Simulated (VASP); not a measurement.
Method: PBEsol GGA, VASP's PBE PAW potentials (set 64) (plane waves; VASP 6.6.1).

VASP input:

### INCAR
```
SYSTEM = PtTe2
PREC = Normal; ENCUT = 400; LREAL = .False.
LASPH = .True.
EDIFF = 1E-5; NELM = 100; NELMIN = 4
ALGO = Fast; LMAXMIX = 6
ISMEAR = 1; SIGMA = 0.1
GGA = PS
IBRION = 2; NSW = 20; ISIF = 2
EDIFFG = -0.03
LWAVE = .False.; LCHARG = .False.
```

KPOINTS:
```
kpoints
0
G
 12 12 8
```

POSCAR:
```
PtTe2
1
    4.0470143099     0.0000000000     0.0000000000
   -2.0235071549     3.5048168198     0.0000000000
    0.0000000000     0.0000000000     5.1154372779
Te Pt
2 1
Direct
  0.3333330000   0.6666670000   0.2540000000
  0.6666670000   0.3333330000   0.7460000000
  0.0000000000   0.0000000000   0.0000000000
```

POTCAR, in this order: Te Pt (PBE.64 set). Program: vasp_std.

The run wrote:

OUTCAR:
```
 ion  position               nearest neighbor table
   1  0.333  0.667  0.254-   3 2.67   3 2.67   3 2.67   2 3.43   2 3.43   2 3.43   2 3.49   2 3.49
                             2 3.49
   2  0.667  0.333  0.746-   3 2.67   3 2.67   3 2.67   1 3.43   1 3.43   1 3.43   1 3.49   1 3.49
                             1 3.49
   3  0.000  0.000  0.000-   1 2.67   2 2.67   1 2.67   2 2.67   2 2.67   1 2.67
  LATTYP: Found a hexagonal cell.
 ALAT       =     4.0470143099
 C/A-ratio  =     1.2640027650
 Subroutine PRICEL returns:
 Original cell was already a primitive cell.
 Subroutine GETGRP returns: Found 12 space group operations
The static configuration has the point symmetry D_3d.
The dynamic configuration has the point symmetry D_3d.
 Subroutine INISYM returns: Found 12 space group operations
 Subroutine IBZKPT returns following result:
 Found    131 irreducible k-points:

 Following reciprocal coordinates:
            Coordinates               Weight
  0.000000  0.000000  0.000000      1.000000
  0.083333  0.000000  0.000000      6.000000
  0.166667  0.000000  0.000000      6.000000
  0.250000  0.000000  0.000000      6.000000
  0.333333  0.000000  0.000000      6.000000
  0.416667  0.000000  0.000000      6.000000
  0.500000  0.000000  0.000000      3.000000
  0.083333  0.083333  0.000000      6.000000
  0.166667  0.083333  0.000000     12.000000
  0.250000  0.083333  0.000000     12.000000
  0.333333  0.083333  0.000000     12.000000
  0.416667  0.083333  0.000000     12.000000
  0.166667  0.166667  0.000000      6.000000
  0.250000  0.166667  0.000000     12.000000
  0.333333  0.166667  0.000000     12.000000
  0.416667  0.166667  0.000000      6.000000
  0.250000  0.250000  0.000000      6.000000
  0.333333  0.250000  0.000000     12.000000
  0.333333  0.333333  0.000000      2.000000
  0.000000  0.000000  0.125000      2.000000
  0.083333  0.000000  0.125000      6.000000
  0.000000  0.083333  0.125000      6.000000
  0.166667  0.000000  0.125000      6.000000
  0.000000  0.166667  0.125000      6.000000
  0.250000  0.000000  0.125000      6.000000
  0.000000  0.250000  0.125000      6.000000
  0.333333  0.000000  0.125000      6.000000
  0.000000  0.333333  0.125000      6.000000
  0.416667  0.000000  0.125000      6.000000
  0.000000  0.416667  0.125000      6.000000
  0.500000  0.000000  0.125000      6.000000
  0.083333  0.083333  0.125000     12.000000
  0.166667  0.083333  0.125000     12.000000
 -0.083333  0.250000  0.125000     12.000000
  0.250000  0.083333  0.125000     12.000000
 -0.083333  0.333333  0.125000     12.000000
  0.333333  0.083333  0.125000     12.000000
 -0.083333  0.416667  0.125000     12.000000
  0.416667  0.083333  0.125000     12.000000
 -0.083333  0.500000  0.125000     12.000000
   k-points           NKPTS =    131   k-points in BZ     NKDIM =    131   number of bands    NBANDS=     15
   number of dos      NEDOS =    301   number of ions     NIONS =      3
   total plane-waves  NPLWV =  11200
   dimension x,y,z NGX =    20 NGY =   20 NGZ =   28
   dimension x,y,z NGXF=    40 NGYF=   40 NGZF=   56
   ions per type =               2   1
   PREC   = normal    normal or accurate (medium, high low for compatibility)
   ISTART =      0    job   : 0-new  1-cont  2-samecut
   ICHARG =      2    charge: 1-file 2-atom 10-const
   ISPIN  =      1    spin polarized calculation?
   LNONCOLLINEAR =      F non collinear calculations
   LSORBIT =      F    spin-orbit coupling
   INIWAV =      1    electr: 0-lowe 1-rand  2-diag
   ENCUT  =  400.0 eV  29.40 Ry    5.42 a.u.   6.60  6.60  8.34*2*pi/ulx,y,z
   NELM   =    100;   NELMIN=  4; NELMDL= -5     # of ELM steps
...
```

### OSZICAR
```
       N       E                     dE             d eps       ncg     rms          rms(c)
DAV:   1     0.902052623808E+02    0.90205E+02   -0.81358E+03  4042   0.100E+03
DAV:   2    -0.121862078704E+02   -0.10239E+03   -0.99954E+02  5086   0.195E+02
DAV:   3    -0.156733116146E+02   -0.34871E+01   -0.34645E+01  4826   0.393E+01
DAV:   4    -0.157187846176E+02   -0.45473E-01   -0.45467E-01  5357   0.480E+00
DAV:   5    -0.157193136256E+02   -0.52901E-03   -0.52901E-03  4953   0.405E-01    0.142E+01
RMM:   6    -0.153869221288E+02    0.33239E+00   -0.20420E+00  3930   0.943E+00    0.874E+00
RMM:   7    -0.152698134440E+02    0.11711E+00   -0.32744E-01  3930   0.382E+00    0.448E+00
RMM:   8    -0.152400592116E+02    0.29754E-01   -0.75458E-02  3930   0.210E+00    0.414E-01
RMM:   9    -0.152395522169E+02    0.50699E-03   -0.10512E-02  3954   0.702E-01    0.259E-01
RMM:  10    -0.152395207325E+02    0.31484E-04   -0.23099E-03  3945   0.396E-01    0.102E-01
RMM:  11    -0.152394662626E+02    0.54470E-04   -0.57241E-04  3950   0.178E-01    0.211E-02
RMM:  12    -0.152394643251E+02    0.19375E-05   -0.95649E-05  3708   0.698E-02
   1 F= -.15239464E+02 E0= -.15239455E+02  d E =-.152395E+02
       N       E                     dE             d eps       ncg     rms          rms(c)
DAV:   1    -0.152562247974E+02   -0.16759E-01   -0.59240E-01  4000   0.440E+00    0.453E-01
RMM:   2    -0.152573064709E+02   -0.10817E-02   -0.16571E-02  3930   0.842E-01    0.193E-01
RMM:   3    -0.152573858350E+02   -0.79364E-04   -0.16886E-03  3934   0.333E-01    0.125E-01
RMM:   4    -0.152573964644E+02   -0.10629E-04   -0.35482E-04  3969   0.147E-01    0.756E-02
RMM:   5    -0.152573966598E+02   -0.19542E-06   -0.86938E-05  3592   0.732E-02
   2 F= -.15257397E+02 E0= -.15257346E+02  d E =-.179323E-01
       N       E                     dE             d eps       ncg     rms          rms(c)
DAV:   1    -0.152608579339E+02   -0.34615E-02   -0.29515E-01  4112   0.310E+00    0.312E-01
RMM:   2    -0.152614215335E+02   -0.56360E-03   -0.83778E-03  3930   0.600E-01    0.135E-01
RMM:   3    -0.152614615557E+02   -0.40022E-04   -0.86069E-04  3932   0.241E-01    0.920E-02
RMM:   4    -0.152614668743E+02   -0.53186E-05   -0.18158E-04  3903   0.107E-01    0.565E-02
RMM:   5    -0.152614663387E+02    0.53561E-06   -0.44812E-05  3102   0.532E-02
   3 F= -.15261466E+02 E0= -.15261382E+02  d E =-.220020E-01
```

OUTCAR:
```
------------------------ aborting loop because EDIFF is reached ----------------------------------------
  FORCE on cell =-STRESS in cart. coord.  units (eV):
  Direction    XX          YY          ZZ          XY          YZ          ZX
  --------------------------------------------------------------------------------------
  Total        0.0208452      0.0208452      0.1179869      0.0000000     -0.0000000     -0.0000000
  in kB        0.4602932      0.4602931      2.6053231      0.0000000     -0.0000000     -0.0000000
  external PRESSURE =       1.1753031 kB  Pullay stress =       0.0000000 kB
  volume of cell :       72.56
      direct lattice vectors                 reciprocal lattice vectors
     4.047014310  0.000000000  0.000000000     0.247095741  0.142660808  0.000000000
    -2.023507155  3.504816820  0.000000000     0.000000000  0.285321616  0.000000000
     0.000000000  0.000000000  5.115437278     0.000000000  0.000000000  0.195486709
  FREE ENERGIE OF THE ION-ELECTRON SYSTEM (eV)
  ---------------------------------------------------
  free  energy   TOTEN  =       -15.2614663387 eV

  energy  without entropy=      -15.2612119949  energy(sigma->0) =      -15.26138156

 reached required accuracy - stopping structural energy minimisation
```
(Selected blocks of OUTCAR.)

**CONTCAR**
```
PtTe2
   1.00000000000000
     4.0470143098999998    0.0000000000000000    0.0000000000000000
    -2.0235071548999999    3.5048168197999998    0.0000000000000000
     0.0000000000000000    0.0000000000000000    5.1154372778999999
  Te              Pt
     2     1
Direct
     0.3333330000000032    0.6666669999999968    0.2622584540638386
     0.6666669999999968    0.3333330000000032    0.7377415459361614
     0.0000000000000000    0.0000000000000000    0.0000000000000000
```

The compound is PtTe2 in the 1T layered structure. This run relaxes the ions in a fixed cell. Symmetry was kept, so distortions that lower it aren't found.
